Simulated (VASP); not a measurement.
OSZICAR of a VASP run on CaF2 (fluorite):

### OSZICAR
```
       N       E                     dE             d eps       ncg     rms          rms(c)
DAV:   1     0.219954158292E+03    0.21995E+03   -0.14156E+04   512   0.152E+03
DAV:   2    -0.934696673043E+01   -0.22930E+03   -0.22639E+03   672   0.382E+02
DAV:   3    -0.183038636813E+02   -0.89569E+01   -0.89508E+01   584   0.863E+01
DAV:   4    -0.186490612570E+02   -0.34520E+00   -0.34515E+00   872   0.129E+01
DAV:   5    -0.186516986666E+02   -0.26374E-02   -0.26374E-02   560   0.123E+00    0.803E+00
DAV:   6    -0.173113297143E+02    0.13404E+01   -0.73882E+00   536   0.190E+01    0.314E+00
DAV:   7    -0.173166951015E+02   -0.53654E-02   -0.19401E-01   672   0.393E+00    0.167E+00
DAV:   8    -0.173353453743E+02   -0.18650E-01   -0.33839E-02   656   0.228E+00    0.199E-01
DAV:   9    -0.173398402228E+02   -0.44948E-02   -0.82416E-03   648   0.717E-01    0.136E-01
DAV:  10    -0.173407584751E+02   -0.91825E-03   -0.14627E-03   640   0.288E-01    0.332E-02
DAV:  11    -0.173407699775E+02   -0.11502E-04   -0.97959E-05   688   0.885E-02    0.168E-02
DAV:  12    -0.173407769167E+02   -0.69392E-05   -0.24302E-05   672   0.479E-02    0.339E-03
DAV:  13    -0.173407772888E+02   -0.37212E-06   -0.40502E-06   624   0.166E-02
   1 F= -.17340777E+02 E0= -.17340777E+02  d E =-.188272E-12
```

Problem. Which electronic solver shows in the log?

Solution. It is blocked Davidson (ALGO = Normal, or the opening steps of other solvers). The INCAR had ALGO = Normal.

Problem. Can the final energy be trusted as converged?

Solution. The calculation finished and met its thresholds. It stopped with EDIFF = 1E-6, NELM = 100 (PBE GGA, plane waves, VASP's PBE PAW potentials (set 64)).

The compound is CaF2 in the fluorite structure. It was relaxed first.
